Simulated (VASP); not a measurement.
These are PBE GGA, VASP's PBE PAW potentials (set 64) (plane waves; VASP) values.

VASP input:

### KPOINTS
```
Automatic mesh
0
Gamma
7 7 4
0 0 0
```

INCAR:
```
SYSTEM = BeO
PREC = Accurate
ENCUT = 240
EDIFF = 1E-6
NELM = 100
ALGO = Normal
LREAL = .FALSE.
LASPH = .TRUE.
ISMEAR = 0
SIGMA = 0.01
GGA = PE
LWAVE = .FALSE.
LCHARG = .FALSE.
ISIF = 2
```

### POSCAR
```
BeO
1
    2.7209530000     0.0000000000     0.0000000000
   -1.3604770000     2.3564150000     0.0000000000
    0.0000000000     0.0000000000     4.4193430000
Be O
2 2
Direct
  0.3333330000   0.6666670000   0.0001600000
  0.6666670000   0.3333330000   0.5001600000
  0.3333330000   0.6666670000   0.3773400000
  0.6666670000   0.3333330000   0.8773400000
```

POTCAR, in this order: Be O (PBE.64 set). Program: vasp_std.

Q: What will the output report for the number of irreducible k-points (NKPTS), largest plane-wave count, number of space-group operations, FFT grid (NGX, NGY, NGZ)?

A: 
```
Quantity                                       Value
--------------------------------------  ------------
number of irreducible k-points (NKPTS)            24
largest plane-wave count                         252
number of space-group operations                  12
FFT grid (NGX, NGY, NGZ)                14 × 14 × 24
```

The structure comes from a computed database's BeO entry; how it stands against other phases isn't given here. The cell was not relaxed at this level. The run is one of a series of settings (ENCUT = 240 against the base run), some of them coarse on purpose.
